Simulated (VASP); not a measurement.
# Si (Fd-3m) in VASP: further runs, part 2 of 2

VASP 6.6.1. Earlier steps stand in the parts before.

**3. Relaxation of cell and atoms, PBE**

File INCAR:

```
SYSTEM = Si
  ALGO = Normal
  EDIFF = 1E-7
  EDIFFG = -0.04
  ENCUT = 500
  GGA = PE
  GGA_COMPAT = .FALSE.
  IBRION = 2
  ISIF = 3
  ISMEAR = 0
  LASPH = .TRUE.
  LCHARG = .FALSE.
  LREAL = .FALSE.
  LWAVE = .FALSE.
  NELM = 120
  NELMIN = 4
  NSW = 90
  PREC = Accurate
  SIGMA = 0.1
```

File KPOINTS:

```
k-points
0
G
  6 6 6
  0 0 0
```

File POSCAR:

```
Si
1.0
    0.0000000000      2.7344727646      2.7344727646
    2.7344727646      0.0000000000      2.7344727646
    2.7344727646      2.7344727646      0.0000000000
Si
2
Direct
    0.2500000000      0.2500000000      0.2500000000
    0.0000000000      0.0000000000      0.0000000000
```

Potentials or basis: VASP PAW PBE potentials, release 64 (Si).

Run with:

```console
$ cat potpaw_PBE.64/Si/POTCAR > POTCAR
$ mpirun -np 1 vasp_std > vasp.out
```

OUTCAR:

```text
SYSTEM = Si
   EDIFF = 1E-7
   EDIFFG = -0.04
   ENCUT = 500
   GGA = PE
   IBRION = 2
   ISIF = 3
   ISMEAR = 0
   LASPH = .TRUE.
   LREAL = .FALSE.
   NELM = 120
   NELMIN = 4
   NSW = 90
   PREC = Accurate

 ion  position               nearest neighbor table
   1  0.250  0.250  0.250-   2 2.37   2 2.37   2 2.37   2 2.37
   2  0.000  0.000  0.000-   1 2.37   1 2.37   1 2.37   1 2.37

  LATTYP: Found a face centered cubic cell.
 ALAT       =     5.4689455292

  Lattice vectors:

 A1 = (   0.0000000000,   2.7344727646,   2.7344727646)
 A2 = (   2.7344727646,   0.0000000000,   2.7344727646)
 A3 = (   2.7344727646,   2.7344727646,   0.0000000000)

Analysis of symmetry for initial positions (statically):
=====================================================================
 Subroutine PRICEL returns:
 Original cell was already a primitive cell.

 Routine SETGRP: Setting up the symmetry group for a
 face centered cubic supercell.

 Subroutine GETGRP returns: Found 48 space group operations
 (whereof 24 operations were pure point group operations)
 out of a pool of 48 trial point group operations.

The static configuration has the point symmetry T_d .
 The point group associated with its full space group is O_h .

Analysis of symmetry for dynamics (positions and initial velocities):
=====================================================================
 Subroutine PRICEL returns:
 Original cell was already a primitive cell.

 Routine SETGRP: Setting up the symmetry group for a
 face centered cubic supercell.

 Subroutine GETGRP returns: Found 48 space group operations
 (whereof 24 operations were pure point group operations)
 out of a pool of 48 trial point group operations.

The dynamic configuration has the point symmetry T_d .
 The point group associated with its full space group is O_h .

 Subroutine INISYM returns: Found 48 space group operations
 (whereof 24 operations are pure point group operations),
 and found     1 'primitive' translations

----------------------------------------------------------------------------------------

                                     Primitive cell

  volume of cell :      40.8932

  direct lattice vectors                    reciprocal lattice vectors
     0.000000000  2.734472765  2.734472765    -0.182850605  0.182850605  0.182850605
     2.734472765  0.000000000  2.734472765     0.182850605 -0.182850605  0.182850605
     2.734472765  2.734472765  0.000000000     0.182850605  0.182850605 -0.182850605

  length of vectors
     3.867128470  3.867128470  3.867128470     0.316706538  0.316706538  0.316706538

  position of ions in fractional coordinates (direct lattice)
     0.250000000  0.250000000  0.250000000
     0.000000000  0.000000000  0.000000000

  ion indices of the primitive-cell ions
   primitive index   ion index
                 1           1
                 2           2

----------------------------------------------------------------------------------------

 KPOINTS: k-points

Automatic generation of k-mesh.
 Grid dimensions read from file:
 generate k-points for:    6    6    6

 Generating k-lattice:

  Cartesian coordinates                     Fractional coordinates (reciprocal lattice)
    -0.030475101  0.030475101  0.030475101     0.166666667  0.000000000  0.000000000
     0.030475101 -0.030475101  0.030475101     0.000000000  0.166666667  0.000000000
     0.030475101  0.030475101 -0.030475101     0.000000000  0.000000000  0.166666667

  Length of vectors
     0.052784423  0.052784423  0.052784423

  Shift w.r.t. Gamma in fractional coordinates (k-lattice)
     0.000000000  0.000000000  0.000000000

 Subroutine IBZKPT returns following result:
 ===========================================

 Found     16 irreducible k-points:

 Following reciprocal coordinates:
            Coordinates               Weight
  0.000000  0.000000  0.000000      1.000000
  0.166667  0.000000  0.000000      8.000000
  0.333333  0.000000  0.000000      8.000000
  0.500000  0.000000  0.000000      4.000000
  0.166667  0.166667  0.000000      6.000000
  0.333333  0.166667  0.000000     24.000000
[... 8 lines left out ...]
 -0.333333  0.333333  0.166667     24.000000
 -0.333333  0.500000  0.166667     12.000000
   k-points           NKPTS =     16   k-points in BZ     NKDIM =     16   number of bands    NBANDS=      8
   number of dos      NEDOS =    301   number of ions     NIONS =      2
   total plane-waves  NPLWV =  21952
   dimension x,y,z NGX =    28 NGY =   28 NGZ =   28
   dimension x,y,z NGXF=    56 NGYF=   56 NGZF=   56
   ions per type =               2
   NGX,Y,Z   is equivalent  to a cutoff of  12.04, 12.04, 12.04 a.u.
   NGXF,Y,Z  is equivalent  to a cutoff of  24.07, 24.07, 24.07 a.u.
 SYSTEM =  Si
   PREC   = accura    normal or accurate (medium, high low for compatibility)
   ISTART =      0    job   : 0-new  1-cont  2-samecut
   ICHARG =      2    charge: 1-file 2-atom 10-const
   ISPIN  =      1    spin polarized calculation?
   LNONCOLLINEAR =      F non collinear calculations
   LSORBIT =      F    spin-orbit coupling
   LASPH  =      T    aspherical Exc in radial PAW
   ENCUT  =  500.0 eV  36.75 Ry    6.06 a.u.   7.05  7.05  7.05*2*pi/ulx,y,z
   NELM   =    120;   NELMIN=  4; NELMDL= -5     # of ELM steps
   EDIFF  = 0.1E-06   stopping-criterion for ELM
   LREAL  =      F    real-space projection
   EDIFFG = -.4E-01   stopping-criterion for IOM
   NSW    =     90    number of steps for IOM
   IBRION =      2    ionic relax: 0-MD 1-quasi-New 2-CG
   NFREE  =      1    steps in history (QN), initial steepest desc. (CG)
   ISIF   =      3    stress and relaxation
   ISYM   =      2    0-nonsym 1-usesym 2-fastsym
   POTIM  = 0.5000    time-step for ionic-motion
   TEBEG  =    0.0;   TEEND  =   0.0 temperature during run
   PSTRESS=    0.0 pullay stress
   NELECT =       8.0000    total number of electrons
   NUPDOWN=      -1.0000    fix difference up-down
   EMIN   =  10.00;   EMAX   =-10.00  energy-range for DOS
   EFERMI =   0.00;   METHOD = LEGACY
   ISMEAR =     0;   SIGMA  =   0.10  broadening in eV -4-tet -1-fermi 0-gaus
   EFERMI_NEDOS =   21; number of points for ismear=-14 and -15
   IALGO  =     38    algorithm
   IMIX   =      4    mixing-type and parameters
     AMIX     =   0.40;   BMIX     =  1.00
     AMIX_MAG =   1.60;   BMIX_MAG =  1.00
  volume/ion in A,a.u.               =      20.45       137.98
  Fermi-wavevector in a.u.,A,eV,Ry     =   0.950359  1.795919 12.288552  0.903183
  Thomas-Fermi vector in A             =   2.078729
   LORBIT       =      0    0 simple, 1 ext, 2 COOP (PROOUT), +10 PAW based schemes
   GGA     = PE    functional components
   LHFCALC =     F    Hartree Fock is set to
   AEXX    =    0.0000 exact exchange contribution
   IVDW    =     0    specifies the selected vdW correction
   LEPSILON=     F    determine dielectric tensor
   LRPA    =     F    only Hartree local field effects (RPA)
 conjugate gradient relaxation of ions
 non-spin polarized calculation
 Gauss-broadening in eV      SIGMA  =   0.10
  energy-cutoff  :      500.00
  volume of cell :       40.89
 maximum number of plane-waves:      1056
   NGX = 15   NGY = 15   NGZ = 15

 number of electron       8.0000000 magnetization

 Free energy of the ion-electron system (eV)
  ---------------------------------------------------
  ext. energy  EPLUGINS =         0.00000000
  ---------------------------------------------------
  free energy    TOTEN  =       -10.82633521 eV

  energy without entropy =      -10.82633520  energy(sigma->0) =      -10.82633520

 E-fermi :   5.9899     XC(G=0):  -9.3220

 val. band max:        5.6228793594   @ k =   0.0000   0.0000   0.0000
 cond. band min:       6.3716052342   @ k =   0.5000   0.5000   0.0000
 fundamental gap:      0.7487258748
 Fermi energy:         5.9898521137

 k-point     1 :       0.0000    0.0000    0.0000
  band No.  band energies     occupation
      1      -6.1925      2.00000
      2       5.6229      2.00000
      3       5.6229      2.00000
      4       5.6229      2.00000
      5       8.1764      0.00000
      6       8.1764      0.00000
      7       8.1764      0.00000
      8       8.7560      0.00000
[... 155 lines left out ...]
 k-point    16 :      -0.3333    0.5000    0.1667
  band No.  band energies     occupation
      1      -2.0105      2.00000
      2      -2.0105      2.00000
      3       2.0612      2.00000
      4       2.0612      2.00000
      5       8.3720      0.00000
      6       8.3720      0.00000
      7      12.3084      0.00000
      8      12.3084      0.00000

------------------------ aborting loop because EDIFF is reached ----------------------------------------

  FORCE on cell =-STRESS in cart. coord.  units (eV):
  Direction    XX          YY          ZZ          XY          YZ          ZX
  --------------------------------------------------------------------------------------
  -------------------------------------------------------------------------------------
  Total        0.0109664      0.0109664      0.0109664      0.0000000      0.0000000      0.0000000
  in kB        0.4296573      0.4296573      0.4296573      0.0000000      0.0000000      0.0000000
  external PRESSURE =       0.4296573 kB  Pullay stress =       0.0000000 kB

 VOLUME and BASIS-vectors are now :
 -----------------------------------------------------------------------------
  energy-cutoff  :      500.00
  volume of cell :       40.89
      direct lattice vectors                 reciprocal lattice vectors
     0.000000000  2.734472765  2.734472765    -0.182850605  0.182850605  0.182850605
     2.734472765  0.000000000  2.734472765     0.182850605 -0.182850605  0.182850605
     2.734472765  2.734472765  0.000000000     0.182850605  0.182850605 -0.182850605

 POSITION                                       TOTAL-FORCE (eV/Angst)
 -----------------------------------------------------------------------------------
      1.36724      1.36724      1.36724        -0.000000     -0.000000     -0.000000
      0.00000      0.00000      0.00000         0.000000      0.000000      0.000000
 -----------------------------------------------------------------------------------
    total drift:                                0.000000      0.000000     -0.000000

  FREE ENERGIE OF THE ION-ELECTRON SYSTEM (eV)
  ---------------------------------------------------
  free  energy   TOTEN  =       -10.8263352055 eV

  energy  without entropy=      -10.8263352033  energy(sigma->0) =      -10.82633520

 reached required accuracy - stopping structural energy minimisation
```

OSZICAR:

```text
N       E                     dE             d eps       ncg     rms          rms(c)
DAV:   1     0.667317861240E+01    0.66732E+01   -0.30510E+03   256   0.737E+02
DAV:   2    -0.107718825196E+02   -0.17445E+02   -0.16833E+02   392   0.816E+01
DAV:   3    -0.109969313707E+02   -0.22505E+00   -0.22505E+00   312   0.118E+01
DAV:   4    -0.109982073486E+02   -0.12760E-02   -0.12760E-02   424   0.101E+00
DAV:   5    -0.109982080081E+02   -0.65953E-06   -0.65970E-06   312   0.192E-02    0.476E+00
DAV:   6    -0.108797490994E+02    0.11846E+00   -0.76774E-02   328   0.145E+00    0.291E+00
DAV:   7    -0.108249126353E+02    0.54836E-01   -0.14824E-01   320   0.216E+00    0.176E-01
DAV:   8    -0.108260979110E+02   -0.11853E-02   -0.39349E-03   280   0.479E-01    0.741E-02
DAV:   9    -0.108263064411E+02   -0.20853E-03   -0.20919E-04   344   0.112E-01    0.557E-02
DAV:  10    -0.108263352003E+02   -0.28759E-04   -0.36137E-05   288   0.447E-02    0.968E-03
DAV:  11    -0.108263348740E+02    0.32638E-06   -0.47489E-07   416   0.522E-03    0.194E-03
DAV:  12    -0.108263352153E+02   -0.34138E-06   -0.58022E-07   272   0.604E-03    0.392E-04
DAV:  13    -0.108263352055E+02    0.98207E-08   -0.25832E-09   216   0.415E-04
   1 F= -.10826335E+02 E0= -.10826335E+02  d E =-.108263E+02
```

It took 2.7 s on 1 thread of Intel Xeon 6975P-C (Granite Rapids), shared host; peak memory 0.14 GiB.

What came out:

| Item | Value |
| --- | --- |
| Free energy | -10.8263 eV |
| Pressure after relaxing | 0.0 GPa |
| Band gap on the k mesh | 0.75 eV, indirect (least direct gap 2.55 eV) |

Final structure:
```yaml
crystal:
  lattice:
    - [0.00000, 2.73447, 2.73447]
    - [2.73447, 0.00000, 2.73447]
    - [2.73447, 2.73447, 0.00000]
  atoms:
    - { symbol: Si, position: [0.25000, 0.25000, 0.25000] }
    - { symbol: Si, position: [0.00000, 0.00000, 0.00000] }
```

Caveat: the relaxation stopped at its first step, so nothing moved. A hybrid or GW would open this gap; PBE tends to underestimate it.

**4. Relaxation of cell and atoms, PBE**

File INCAR:

```
SYSTEM = Si
PREC     = Accurate       ! precision mode
ENCUT    = 500            ! plane-wave cutoff, eV
EDIFF    = 1E-7           ! SCF threshold, eV
ISMEAR   = 0              ! smearing method
SIGMA    = 0.02           ! smearing width, eV
LREAL    = .False.        ! projectors in reciprocal space
LASPH    = .True.         ! aspherical terms in the spheres
NELM     = 120            ! most SCF steps
ALGO     = Normal         ! electronic algorithm
ISIF     = 3              ! what is computed and relaxed
LWAVE    = .False.        ! write WAVECAR
LCHARG   = .False.        ! write CHGCAR
GGA      = PE             ! functional
IBRION   = 2              ! ionic algorithm
NSW      = 100            ! ionic steps
EDIFFG   = -0.01          ! ionic threshold
GGA_COMPAT= .False.      
NELMIN   = 4
```

File KPOINTS:

```
regular mesh
0
Gamma
  8 8 8
  0 0 0
```

File POSCAR:

```
Si
1.0
    0.0000000000      2.7344727646      2.7344727646
    2.7344727646      0.0000000000      2.7344727646
    2.7344727646      2.7344727646      0.0000000000
Si
2
Direct
    0.7500000000      0.7500000000      0.7500000000
    0.5000000000      0.5000000000      0.5000000000
```

Run with:

```console
$ cat potpaw_PBE.64/Si/POTCAR > POTCAR
$ mpirun -np 1 vasp_std > vasp.out
```

Run time: 4.1 s. Hardware: 1 thread of Intel Xeon 6975P-C (Granite Rapids), shared host; peak memory 0.14 GiB.

Results (log left out):

- Free energy: -10.8461 eV
- Pressure after relaxing: 0.0 GPa
- Band gap on the k mesh: 0.65 eV, indirect (least direct gap 2.56 eV)

Final structure:
```xyz
2
Lattice="0.0000 2.7345 2.7345 2.7345 0.0000 2.7345 2.7345 2.7345 0.0000" Properties=species:S:1:pos:R:3 pbc="T T T"
Si    4.1017    4.1017    4.1017
Si    2.7345    2.7345    2.7345
```

Levels at points of the mesh, in eV from the valence-band top:
```tsv
k point	band 1	band 2	band 3	band 4	band 5	band 6	band 7	band 8
(0.00, 0.00, 0.00)	-11.81	0.00	0.00	0.00	2.56	2.56	2.56	3.13
(0.50, 0.00, 0.00)	-9.54	-6.87	-1.18	-1.18	1.47	3.35	3.35	7.70
(0.50, 0.50, 0.00)	-7.75	-7.75	-2.79	-2.79	0.75	0.75	9.94	9.94
```

Caveat: the relaxation stopped at its first step, so nothing moved.

**5. Summary**

| task | cell | k mesh | smearing | gap on the mesh (eV) | pressure (GPa) |
| --- | --- | --- | --- | --- | --- |
| single point | a = 3.868 Å, angles 60.0°, 2 atoms | 8 × 8 × 8 | tetrahedron | 0.65 | -0.1 |
| relaxation of cell and atoms | relaxed from a = 3.867 Å, angles 60.0°, 2 atoms | 6 × 6 × 6 | gaussian 0.1 eV | 0.75 | 0.0 |
| relaxation of cell and atoms | relaxed from a = 3.867 Å, angles 60.0°, 2 atoms | 8 × 8 × 8 | gaussian 0.02 eV | 0.65 | 0.0 |

Alike in all rows: level PBE; potentials or basis VASP PAW PBE potentials, release 64 (Si); no spin polarisation; cutoff (eV) 500.

Caveats: the relaxation stopped at its first step, so nothing moved (some runs).

Total energies depend on the potentials used, so only differences within one code and one set of settings carry meaning.
